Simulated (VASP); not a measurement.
# HfGeTe in VASP: further runs, part 2 of 2

VASP 6.6.1. Earlier steps stand in the parts before.

## 4. Single point, PBE

Input file INCAR:

```
SYSTEM = HfGeTe
PREC     = Accurate       ! precision mode
ENCUT    = 520            ! plane-wave cutoff, eV
EDIFF    = 1E-7           ! SCF threshold, eV
ISMEAR   = 1              ! smearing method
SIGMA    = 0.15           ! smearing width, eV
LREAL    = .False.        ! projectors in reciprocal space
LASPH    = .True.         ! aspherical terms in the spheres
NELM     = 100            ! most SCF steps
ALGO     = Fast           ! electronic algorithm
ISIF     = 2              ! what is computed and relaxed
LWAVE    = .False.        ! write WAVECAR
LCHARG   = .True.         ! write CHGCAR
GGA      = PE             ! functional
LELF     = .True.         ! ELF
LVHAR    = .True.       
NBANDS   = 39             ! bands
```

Input file KPOINTS:

```
Automatic mesh
0
Gamma
  4 2 1
  0 0 0
```

Input file POSCAR:

```
HfGeTe
1.0
   -3.8878440000      0.0000000000      0.0000000000
    0.0042330000      9.3825770000      0.0000000000
    0.0000000000      0.0000000000    -13.9888750000
Hf Te Ge
2 2 2
Direct
    0.4613973576      0.7984758345      0.9807384082
    0.9628583996      0.2615761107      0.9691516294
    0.4975140862      0.4651913861      0.8704748595
    0.0609047833      0.7463492173      0.8219666699
    0.0054042858      0.1301724462      0.7849609779
    0.5515869335      0.0942475612      0.8993511630
```

Potentials or basis: VASP PAW PBE potentials, release 64 (Hf_pv, Te, Ge_d).

On the command line:

```console
> cat potpaw_PBE.64/Hf_pv/POTCAR potpaw_PBE.64/Te/POTCAR potpaw_PBE.64/Ge_d/POTCAR > POTCAR
> mpirun -np 1 vasp_std > vasp.out
```

OUTCAR:

```text
SYSTEM = HfGeTe
   PREC = Accurate
   ENCUT = 520
   EDIFF = 1E-7
   ISMEAR = 1
   LREAL = .False.
   LASPH = .True.
   NELM = 100
   ISIF = 2
   GGA = PE

 ion  position               nearest neighbor table
   1  0.461  0.798  0.981-   4 2.76   6 3.02   4 3.26   3 3.49
   2  0.963  0.262  0.969-   6 2.44   5 2.86   6 2.94   3 2.97   3 3.14
   3  0.498  0.465  0.870-   2 2.97   2 3.14   4 3.21   1 3.49   4 3.49
   4  0.061  0.746  0.822-   1 2.76   3 3.21   1 3.26   3 3.49
   5  0.005  0.130  0.785-   6 2.41   6 2.68   2 2.86
   6  0.552  0.094  0.899-   5 2.41   2 2.44   5 2.68   2 2.94   1 3.02

  LATTYP: Found a simple monoclinic cell.
 ALAT       =     3.8878440000
 B/A-ratio  =     3.5981060454
 C/A-ratio  =     2.4133113250
 COS(beta)  =    -0.0004511553

  Lattice vectors:

 A1 = (  -3.8878440000,   0.0000000000,   0.0000000000)
 A2 = (   0.0000000000,   0.0000000000,  13.9888750000)
 A3 = (   0.0042330000,   9.3825770000,   0.0000000000)

Analysis of symmetry for initial positions (statically):
=====================================================================
 Subroutine PRICEL returns:
 Original cell was already a primitive cell.

 Routine SETGRP: Setting up the symmetry group for a
 simple monoclinic supercell.

 Subroutine GETGRP returns: Found  1 space group operations
 (whereof  1 operations were pure point group operations)
 out of a pool of  4 trial point group operations.

The static configuration has the point symmetry C_1 .

Analysis of symmetry for dynamics (positions and initial velocities):
=====================================================================
 Subroutine PRICEL returns:
 Original cell was already a primitive cell.

 Routine SETGRP: Setting up the symmetry group for a
 simple monoclinic supercell.

 Subroutine GETGRP returns: Found  1 space group operations
 (whereof  1 operations were pure point group operations)
[... 113 lines left out ...]
  Fermi-wavevector in a.u.,A,eV,Ry     =   0.802024  1.515605  8.751844  0.643242
  Thomas-Fermi vector in A             =   1.909623
   LORBIT       =      0    0 simple, 1 ext, 2 COOP (PROOUT), +10 PAW based schemes
   GGA     = PE    functional components
   LHFCALC =     F    Hartree Fock is set to
   AEXX    =    0.0000 exact exchange contribution
   IVDW    =     0    specifies the selected vdW correction
   LEPSILON=     F    determine dielectric tensor
   LRPA    =     F    only Hartree local field effects (RPA)
 non-spin polarized calculation
 RMM-DIIS sequential band-by-band and
 Methfessel and Paxton  Order N= 1 SIGMA  =   0.15
  energy-cutoff  :      520.00
  volume of cell :      510.29
 maximum number of plane-waves:     13798
 NGX is ok and might be reduce to    30
   NGX = 15   NGY = 35   NGZ = 53

 number of electron      59.9999992 magnetization

 Free energy of the ion-electron system (eV)
  ---------------------------------------------------
  ext. energy  EPLUGINS =         0.00000000
  ---------------------------------------------------
  free energy    TOTEN  =       -30.65044819 eV

  energy without entropy =      -30.64394043  energy(sigma->0) =      -30.64827894

 E-fermi :  -0.9294     XC(G=0):  -4.3325

 val. band max:       -0.9335135455   @ k =   0.0000   0.0000   0.0000
 cond. band min:      -0.8412074396   @ k =   0.2500   0.0000   0.0000
 fundamental gap:      0.0923061059
 Fermi energy:        -0.9294191629

 k-point     1 :       0.0000    0.0000    0.0000
  band No.  band energies     occupation
      1     -33.3426      2.00000
      2     -33.3000      2.00000
      3     -33.1501      2.00000
      4     -32.7231      2.00000
      5     -32.6044      2.00000
      6     -32.4962      2.00000
[... 241 lines left out ...]
     38       1.4157     -0.00000
     39       1.5263     -0.00000

------------------------ aborting loop because EDIFF is reached ----------------------------------------

  FORCE on cell =-STRESS in cart. coord.  units (eV):
  Direction    XX          YY          ZZ          XY          YZ          ZX
  --------------------------------------------------------------------------------------
  -------------------------------------------------------------------------------------
  Total       -3.3959909     -4.5233547     -4.6691707     -2.2712072     -1.6196248      0.6671740
  in kB      -10.6626055    -14.2022605    -14.6600880     -7.1310518     -5.0852376      2.0947680
  external PRESSURE =     -13.1749847 kB  Pullay stress =       0.0000000 kB

 VOLUME and BASIS-vectors are now :
 -----------------------------------------------------------------------------
  energy-cutoff  :      520.00
  volume of cell :      510.29
      direct lattice vectors                 reciprocal lattice vectors
    -3.887844000  0.000000000  0.000000000    -0.257211966  0.000116043  0.000000000
     0.004233000  9.382577000  0.000000000     0.000000000  0.106580527  0.000000000
     0.000000000  0.000000000-13.988875000     0.000000000  0.000000000 -0.071485377

 POSITION                                       TOTAL-FORCE (eV/Angst)
 -----------------------------------------------------------------------------------
     -1.79046      7.49176    -13.71943        -0.202612      0.307103      1.943082
     -3.74234      2.45426    -13.55734        -1.889333      1.710351      1.136869
     -1.93229      4.36469    -12.17696         0.000530     -0.850122     -1.503614
     -0.23363      7.00268    -11.49839         0.184753      0.789841     -0.696418
     -0.02046      1.22135    -10.98072        -1.001728     -0.067729      0.046503
     -2.14408      0.88429    -12.58091         2.908390     -1.889445     -0.926422
 -----------------------------------------------------------------------------------
    total drift:                                0.002890      0.003227      0.000615

  FREE ENERGIE OF THE ION-ELECTRON SYSTEM (eV)
  ---------------------------------------------------
  free  energy   TOTEN  =       -30.6504481932 eV

  energy  without entropy=      -30.6439404263  energy(sigma->0) =      -30.64827894
```

stdout:

```text
POSCAR found type information on POSCAR HfTeGe
 POSCAR found :  3 types and       6 ions
 scaLAPACK will be used
 LDA part: xc-table for (Slater+PW92), standard interpolation
[... 30 lines left out ...]
 num prob  num prob  num prob  num prob  num prob  num prob RMM:  53    -0.306504477844E+02   -0.16553E-06   -0.16954E-06   264   0.156E-03    0.105E-02
 num prob  num prob  num prob  num prob  num prob  num prob RMM:  54    -0.306504479193E+02   -0.13493E-06   -0.14438E-06   262   0.151E-03    0.106E-02
 num prob  num prob RMM:  55    -0.306504480243E+02   -0.10499E-06   -0.11336E-06   283   0.183E-03    0.108E-02
 num prob  num prob  num prob WARNING in EDDRMM: call to ZHEGV failed, returncode =   8  4     36
 num prob WARNING in EDDRMM: call to ZHEGV failed, returncode =   8  4     28
 num prob  num prob RMM:  57    -0.306504481932E+02   -0.64800E-07   -0.69380E-07   238   0.150E-03
```

Wall time 12 min (1 thread of AMD EPYC 7R13 (Zen 3), shared host); peak memory 0.56 GiB.

What came out:

```
Free energy            : -30.6504 eV
Largest force          : 3.590 eV/Å
Band gap on the k mesh : none (metal or under the smearing width)
```

Forces on the atoms (eV/Å):
```
Hf  -0.203  0.307  1.943
Hf  -1.889  1.710  1.137
Te   0.001 -0.850 -1.504
Te   0.185  0.790 -0.696
Ge  -1.002 -0.068  0.047
Ge   2.908 -1.889 -0.926
```

Caveat: the k mesh is coarse (spacing up to 0.40 Å⁻¹), so the values aren't converged.
